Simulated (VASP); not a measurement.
Level of theory: PBE GGA, VASP's PBE PAW potentials (set 64) (plane waves; VASP 6.6.1).

Input for VASP

File KPOINTS:
```
K-points
0
gamma
 10 10 10
0 0 0
```

File POSCAR:
```
Eu
1.0
 -2.2276439632   2.2276439632   2.2276439632
  2.2276439632  -2.2276439632   2.2276439632
  2.2276439632   2.2276439632  -2.2276439632
Eu
1
Direct
  0.0000000000   0.0000000000   0.0000000000
```

INCAR:
```
ISMEAR=1
EDIFF=1E-7   ! SCF stop (eV)
PREC=Accurate
GGA=PE   ! PBE
LCHARG=.FALSE.
LASPH=.TRUE.   ! aspherical one-centre terms
SIGMA=0.1
SYSTEM=Eu
PSTRESS=200   ! kbar
ENCUT=480   ! plane-wave cut-off (eV)
LREAL=.FALSE.
ISIF=3
LWAVE=.FALSE.
NELM=100   ! most electronic steps
NSW=40   ! most ionic steps
IBRION=2
LMAXMIX=6   ! l cut-off of mixed one-centre charges
EDIFFG=-0.01   ! ionic stop
ALGO=Normal   ! blocked Davidson
```

POTCAR, in this order: Eu_2 (PBE.64 set). Program: vasp_std.

What VASP printed:

**OSZICAR**
```
...
DAV:   4    -0.912317744769E+00   -0.79948E-02   -0.20287E-02   984   0.126E+00    0.182E-01
DAV:   5    -0.911348194631E+00    0.96955E-03   -0.38948E-03  1096   0.744E-01    0.142E-01
DAV:   6    -0.911214190029E+00    0.13400E-03   -0.51901E-04  1088   0.250E-01    0.230E-02
DAV:   7    -0.911216148073E+00   -0.19580E-05   -0.77962E-06  1016   0.361E-02    0.291E-03
DAV:   8    -0.911216402616E+00   -0.25454E-06   -0.94205E-08   576   0.347E-03    0.911E-04
DAV:   9    -0.911216410020E+00   -0.74042E-08   -0.13257E-08   400   0.126E-03
   3 F= 0.18411608E+01 E0= 0.18414689E+01  d E =-.181832E+01
       N       E                     dE             d eps       ncg     rms          rms(c)
DAV:   1    -0.960628422089E+00   -0.49412E-01   -0.17245E-01   752   0.494E+00    0.513E-01
DAV:   2    -0.955820929191E+00    0.48075E-02   -0.59215E-03  1120   0.858E-01    0.232E-01
DAV:   3    -0.953972026991E+00    0.18489E-02   -0.54649E-03  1136   0.834E-01    0.942E-02
DAV:   4    -0.953988104689E+00   -0.16078E-04   -0.81371E-05  1032   0.844E-02    0.129E-02
DAV:   5    -0.953984008093E+00    0.40966E-05   -0.12679E-05  1112   0.423E-02    0.876E-03
DAV:   6    -0.953984314157E+00   -0.30606E-06   -0.19905E-06  1072   0.160E-02    0.241E-04
DAV:   7    -0.953984291439E+00    0.22719E-07   -0.16464E-08   416   0.151E-03
   4 F= 0.18417308E+01 E0= 0.18420103E+01  d E =-.181775E+01
       N       E                     dE             d eps       ncg     rms          rms(c)
DAV:   1    -0.953369718494E+00    0.61460E-03   -0.40133E-05   760   0.775E-02    0.745E-03
DAV:   2    -0.953368602127E+00    0.11164E-05   -0.12896E-06  1120   0.126E-02    0.335E-03
DAV:   3    -0.953368208240E+00    0.39389E-06   -0.11661E-06  1144   0.122E-02    0.139E-03
DAV:   4    -0.953368337039E+00   -0.12880E-06   -0.15572E-08   384   0.124E-03    0.207E-04
DAV:   5    -0.953368350055E+00   -0.13016E-07   -0.31678E-09   392   0.657E-04
   5 F= 0.18417092E+01 E0= 0.18419889E+01  d E =-.216578E-04
       N       E                     dE             d eps       ncg     rms          rms(c)
DAV:   1    -0.951531397979E+00    0.18369E-02   -0.32972E-04   752   0.216E-01    0.224E-02
DAV:   2    -0.951521870797E+00    0.95272E-05   -0.11390E-05  1128   0.374E-02    0.101E-02
DAV:   3    -0.951518326513E+00    0.35443E-05   -0.10427E-05  1136   0.364E-02    0.416E-03
DAV:   4    -0.951518742309E+00   -0.41580E-06   -0.14425E-07   528   0.373E-03    0.594E-04
DAV:   5    -0.951518777978E+00   -0.35669E-07   -0.25591E-08   432   0.184E-03
   6 F= 0.18416465E+01 E0= 0.18419270E+01  d E =-.843017E-04
       N       E                     dE             d eps       ncg     rms          rms(c)
DAV:   1    -0.951500415506E+00    0.18327E-04   -0.12918E-08   384   0.161E-03    0.155E-04
DAV:   2    -0.951500416418E+00   -0.91234E-09   -0.18388E-09   392   0.538E-04
   7 F= 0.18416460E+01 E0= 0.18419265E+01  d E =-.557993E-06
       N       E                     dE             d eps       ncg     rms          rms(c)
DAV:   1    -0.951445473001E+00    0.54943E-04   -0.27030E-07   768   0.626E-03    0.644E-04
DAV:   2    -0.951445458681E+00    0.14321E-07   -0.87944E-09   376   0.112E-03
   8 F= 0.18416442E+01 E0= 0.18419247E+01  d E =-.235840E-05
       N       E                     dE             d eps       ncg     rms          rms(c)
DAV:   1    -0.951335578072E+00    0.10989E-03   -0.42821E-06   760   0.212E-02    0.126E-03
DAV:   2    -0.951335536670E+00    0.41402E-07   -0.34531E-08   376   0.226E-03
   9 F= 0.18416406E+01 E0= 0.18419211E+01  d E =-.595037E-05
       N       E                     dE             d eps       ncg     rms          rms(c)
DAV:   1    -0.951115830266E+00    0.21975E-03   -0.38489E-06   752   0.237E-02    0.252E-03
DAV:   2    -0.951115681490E+00    0.14878E-06   -0.13420E-07   416   0.431E-03    0.111E-03
DAV:   3    -0.951115645448E+00    0.36043E-07   -0.20870E-07  1000   0.473E-03
  10 F= 0.18416335E+01 E0= 0.18419141E+01  d E =-.130779E-04
       N       E                     dE             d eps       ncg     rms          rms(c)
DAV:   1    -0.950676549857E+00    0.43913E-03   -0.18955E-05   752   0.517E-02    0.528E-03
DAV:   2    -0.950675961990E+00    0.58787E-06   -0.66238E-07  1072   0.904E-03    0.238E-03
DAV:   3    -0.950675768119E+00    0.19387E-06   -0.61252E-07  1136   0.885E-03    0.104E-03
DAV:   4    -0.950675861606E+00   -0.93487E-07   -0.85616E-09   376   0.909E-04
  11 F= 0.18416192E+01 E0= 0.18419001E+01  d E =-.272946E-04
       N       E                     dE             d eps       ncg     rms          rms(c)
DAV:   1    -0.949798599823E+00    0.87717E-03   -0.74254E-05   752   0.103E-01    0.107E-02
DAV:   2    -0.949796360584E+00    0.22392E-05   -0.25943E-06  1120   0.178E-02    0.481E-03
DAV:   3    -0.949795552431E+00    0.80815E-06   -0.23772E-06  1136   0.174E-02    0.198E-03
DAV:   4    -0.949795739694E+00   -0.18726E-06   -0.31717E-08   376   0.178E-03    0.293E-04
DAV:   5    -0.949795758167E+00   -0.18474E-07   -0.63341E-09   376   0.925E-04
  12 F= 0.18415915E+01 E0= 0.18418728E+01  d E =-.550447E-04
       N       E                     dE             d eps       ncg     rms          rms(c)
DAV:   1    -0.948045053485E+00    0.17507E-02   -0.30276E-04   760   0.211E-01    0.213E-02
DAV:   2    -0.948036434606E+00    0.86189E-05   -0.10258E-05  1120   0.357E-02    0.960E-03
DAV:   3    -0.948033241411E+00    0.31932E-05   -0.93980E-06  1136   0.346E-02    0.395E-03
DAV:   4    -0.948033637477E+00   -0.39607E-06   -0.13034E-07   512   0.357E-03    0.561E-04
DAV:   5    -0.948033668613E+00   -0.31136E-07   -0.22916E-08   408   0.173E-03
  13 F= 0.18415385E+01 E0= 0.18418207E+01  d E =-.108072E-03
       N       E                     dE             d eps       ncg     rms          rms(c)
DAV:   1    -0.944547930549E+00    0.34857E-02   -0.11991E-03   752   0.418E-01    0.427E-02
DAV:   2    -0.944514060858E+00    0.33870E-04   -0.42110E-05  1112   0.732E-02    0.193E-02
DAV:   3    -0.944501239533E+00    0.12821E-04   -0.37778E-05  1136   0.694E-02    0.793E-03
DAV:   4    -0.944502109248E+00   -0.86972E-06   -0.55978E-07  1008   0.706E-03    0.109E-03
DAV:   5    -0.944502159534E+00   -0.50286E-07   -0.71802E-08   432   0.345E-03
  14 F= 0.18414421E+01 E0= 0.18417262E+01  d E =-.204435E-03
       N       E                     dE             d eps       ncg     rms          rms(c)
DAV:   1    -0.937594307934E+00    0.69078E-02   -0.47818E-03   752   0.830E-01    0.861E-02
DAV:   2    -0.937459456616E+00    0.13485E-03   -0.16635E-04  1120   0.145E-01    0.388E-02
DAV:   3    -0.937408115983E+00    0.51341E-04   -0.15042E-04  1136   0.138E-01    0.158E-02
DAV:   4    -0.937410184597E+00   -0.20686E-05   -0.22192E-06  1032   0.142E-02    0.216E-03
DAV:   5    -0.937410246134E+00   -0.61537E-07   -0.32223E-07  1072   0.673E-03
  15 F= 0.18412877E+01 E0= 0.18415761E+01  d E =-.358828E-03
       N       E                     dE             d eps       ncg     rms          rms(c)
DAV:   1    -0.923851445110E+00    0.13559E-01   -0.19199E-02   752   0.166E+00    0.173E-01
DAV:   2    -0.923310691436E+00    0.54075E-03   -0.66535E-04  1120   0.289E-01    0.777E-02
DAV:   3    -0.923104492172E+00    0.20620E-03   -0.60300E-04  1136   0.278E-01    0.318E-02
DAV:   4    -0.923110019895E+00   -0.55277E-05   -0.89079E-06  1032   0.286E-02    0.438E-03
DAV:   5    -0.923109992155E+00    0.27740E-07   -0.12725E-06  1112   0.134E-02    0.297E-03
DAV:   6    -0.923109687325E+00    0.30483E-06   -0.21779E-07   784   0.540E-03    0.930E-05
DAV:   7    -0.923109695435E+00   -0.81102E-08   -0.46519E-09   376   0.707E-04
  16 F= 0.18411334E+01 E0= 0.18414320E+01  d E =-.513172E-03
```

### OUTCAR
```
------------------------ aborting loop because EDIFF is reached ----------------------------------------
  FORCE on cell =-STRESS in cart. coord.  units (eV):
  Direction    XX          YY          ZZ          XY          YZ          ZX
  --------------------------------------------------------------------------------------
  Total        2.7544462      2.7544462      2.7544462      0.0000000      0.0000000      0.0000000
  in kB      199.2911698    199.2911698    199.2911698      0.0000000      0.0000000      0.0000000
  external PRESSURE =      -0.7088302 kB  Pullay stress =     200.0000000 kB
  volume of cell :       22.14
      direct lattice vectors                 reciprocal lattice vectors
    -1.769018092  1.769018092  1.769018092     0.000000000  0.282642672  0.282642672
     1.769018092 -1.769018092  1.769018092     0.282642672  0.000000000  0.282642672
     1.769018092  1.769018092 -1.769018092     0.282642672  0.282642672  0.000000000
 POSITION                                       TOTAL-FORCE (eV/Angst)
 -----------------------------------------------------------------------------------
      0.00000      0.00000      0.00000         0.000000      0.000000      0.000000
 -----------------------------------------------------------------------------------
    total drift:                                0.000000      0.000000      0.000000
  FREE ENERGIE OF THE ION-ELECTRON SYSTEM (eV)
  ---------------------------------------------------
  free  energy   TOTEN  =        -0.9231096954 eV

  energy  without entropy=       -0.9222138978  energy(sigma->0) =       -0.92281110
  enthalpy is  TOTEN    =         1.8411333640 eV   P V=        2.7642430595

 reached required accuracy - stopping structural energy minimisation
```
(Selected blocks of OUTCAR.)

File CONTCAR:
```
Eu
   1.00000000000000
    -1.7690180915396612    1.7690180915396612    1.7690180915396609
     1.7690180915396612   -1.7690180915396612    1.7690180915396609
     1.7690180915396612    1.7690180915396612   -1.7690180915396609
  Eu
     1
Direct
     0.0000000000000000    0.0000000000000000    0.0000000000000000
```

The 4f electrons are frozen in the core of the lanthanide potential, so the 4f levels and their magnetism are missing, and Eu is held divalent. Energy and stress use the plane-wave basis of the starting cell.

The crystal is elemental Eu, a metal, in the bcc structure. This run relaxes it under an external pressure of 20 GPa, at which real Eu has already left the bcc structure. Symmetry was kept, so distortions that lower it aren't found.
